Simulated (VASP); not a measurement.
The cell holds one MoS2 (2H layered) monolayer, with vacuum along c. Ionisation potential and electron affinity count from the cell's own band edges, surface states included.

Input:

```
MoS2
1.0
    3.14207     0.00000     0.00000
   -1.57103     2.72111     0.00000
    0.00000     0.00000    19.53710
Mo S
1 2
Direct
  0.66667   0.33333   0.50000
  0.33333   0.66667   0.57975
  0.33333   0.66667   0.42025
```

Calculation: PBEsol GGA, VASP's PBE PAW potentials (set 64) (plane waves; VASP). Run with 400 eV cut-off, 12×12×1 Γ-centred mesh, Gaussian smearing of 0.050 eV, potentials Mo_sv S.

Q: Predict its energy to cut it from the bulk, per area, ionisation potential, electron affinity, band gap (on the k-mesh).

A: 
- energy to cut it from the bulk, per area = 3.3 meV/Å²
- ionisation potential = 5.94 eV
- electron affinity = 4.14 eV
- band gap (on the k-mesh) = 1.81 eV

The cell is a sheet with vacuum, built from MoS2 (2H layered). PBEsol lacks the long-range dispersion that holds the layers together, so its energy to cut the sheet from the bulk is much too low.
